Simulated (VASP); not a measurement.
Level of theory: r2SCAN meta-GGA, VASP's PBE PAW potentials (set 64) (plane waves; VASP).

The input files of a VASP run:

### KPOINTS
```
Automatic mesh
0
Gamma
 7 7 7
0 0 0
```

**INCAR**
```
SYSTEM = KCaF3
PREC = Accurate
ENCUT = 520
EDIFF = 1E-7
NELM = 100
ALGO = Normal
LREAL = .FALSE.
LASPH = .TRUE.
ISMEAR = 0
SIGMA = 0.01
METAGGA = R2SCAN
LMIXTAU = .TRUE.
LWAVE = .FALSE.
LCHARG = .FALSE.
LOPTICS = .TRUE.
LPEAD = .TRUE.
NBANDS = 72
NEDOS = 1001
CSHIFT = 0.1
```

File POSCAR:
```
KCaF3
1
    4.4241250917     0.0000000000     0.0000000000
    0.0000000000     4.4241250917     0.0000000000
    0.0000000000     0.0000000000     4.4241250917
K Ca F
1 1 3
Direct
  0.5000000000   0.5000000000   0.5000000000
  0.0000000000   0.0000000000   0.0000000000
  0.0000000000   0.5000000000   0.0000000000
  0.5000000000   0.0000000000   0.0000000000
  0.0000000000   0.0000000000   0.5000000000
```

POTCAR, in this order: K_sv Ca_sv F (PBE.64 set). Program: vasp_std.

Problem. What does the run give for the energy per atom (σ→0)?

Solution. 
| Item | Result |
|---|---|
| energy per atom (σ→0) | -8.149 eV/atom |

OSZICAR:
```
...
DAV:  21    -0.407434087458E+02   -0.53327E-05   -0.20881E-06  3088   0.638E-03    0.419E-03
DAV:  22    -0.407434093110E+02   -0.56518E-06   -0.18839E-07  3200   0.183E-03    0.322E-03
DAV:  23    -0.407434094333E+02   -0.12238E-06   -0.47720E-07  3136   0.300E-03    0.821E-04
DAV:  24    -0.407434097875E+02   -0.35418E-06   -0.30415E-07  3136   0.210E-03    0.446E-04
DAV:  25    -0.407434099106E+02   -0.12304E-06   -0.19701E-08  2896   0.627E-04    0.142E-04
DAV:  26    -0.407434099660E+02   -0.55404E-07   -0.91918E-09  2832   0.417E-04
   1 F= -.40743410E+02 E0= -.40743410E+02  d E =-.377771E-41
 imaginary and real dielectric function
```

The structure comes from a computed database's KCaF3 entry (Pm-3m); how it stands against other phases isn't given here. It was relaxed first.
